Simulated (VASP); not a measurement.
A convergence study with VASP on KNbO₃ (space group Pm-3m): one setting is varied, all else stays as given below, so the limit is that of these other settings. Each run relaxes cell and ions from the cell shown. The basis is that of the starting cell, so low cut-offs carry a Pulay error.

```
CELL_PARAMETERS angstrom
      3.99990     0.00000     0.00000
      0.00000     3.99990     0.00000
      0.00000     0.00000     3.99990
ATOMIC_POSITIONS crystal
  K  0.00000 0.00000 0.00000
  Nb 0.50000 0.50000 0.50000
  O  0.50000 0.00000 0.50000
  O  0.00000 0.50000 0.50000
  O  0.50000 0.50000 0.00000
```

Method: PBEsol GGA, VASP's PBE PAW potentials (set 64) (plane waves; VASP). The tightest run used: 800 eV cut-off, 6×6×6 Γ-centred mesh, Fermi-Dirac smearing of 0.010 eV, potentials K_sv Nb_sv O.

Gaps are read on the run's mesh, which can miss a band edge.

| setting | relaxed volume (Å³/atom) | E (eV/atom) | gap on the mesh (eV) | plane waves |
|---|---|---|---|---|
| ENCUT = 240 | 10.322 | -9.2060 | 1.976 | 554 |
| ENCUT = 280 | 11.040 | -8.5194 | 1.753 | 696 |
| ENCUT = 340 | 11.905 | -8.2262 | 1.628 | 931 |

These are the cheaper rows. Estimate the results at ENCUT = 800, and how far the last row shown lies from them.

| quantity | tightest run | last row shown is off by |
|---|---|---|
| relaxed volume (Å³/atom) | 12.669 | -0.765 |
| E (eV/atom) | -8.1436 | -0.0826 |
| gap on the mesh (eV) | 1.510 | 0.118 |

Left out are rungs that failed or repeat a setting and relaxations that didn't move; long series are thinned to 24 rows.

The structure is a typed KNbO3 crystal (space group no. 221).
